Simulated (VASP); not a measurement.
Data:

```xyz
1
Lattice="-3.1110 3.1110 3.1110 3.1110 -3.1110 3.1110 3.1110 3.1110 -3.1110" Properties=species:S:1:pos:R:3 pbc="T T T"
Cs     0.0000     0.0000     0.0000
```

These are PBE GGA, VASP's PBE PAW potentials (set 64) (plane waves; VASP) values and carry that method's errors. Numerical set-up: 400 eV cut-off, 6×6×6 Γ-centred mesh, first-order Methfessel-Paxton smearing of 0.10 eV, potentials Cs_sv.

Energy and stress use the plane-wave basis of the starting cell.

Problem. The ions, cell shape and volume are relaxed. Predict the relaxed structure.

Solution. 
```xyz
1
Lattice="-3.0877 3.0877 3.0877 3.0877 -3.0877 3.0877 3.0877 3.0877 -3.0877" Properties=species:S:1:pos:R:3 pbc="T T T"
Cs     0.0000     0.0000     0.0000
```
Space group Im-3m (229), at a tolerance of 0.03 Å.

Problem. How do energy and volume change from the first to the last step?

Solution. The energy (σ→0) changes by -0.5 meV/atom and the volume by -2.2 %, in 3 ionic steps.

The compound is Cs in the bcc structure. This run relaxes it. Symmetry was kept, so distortions that lower it aren't found.
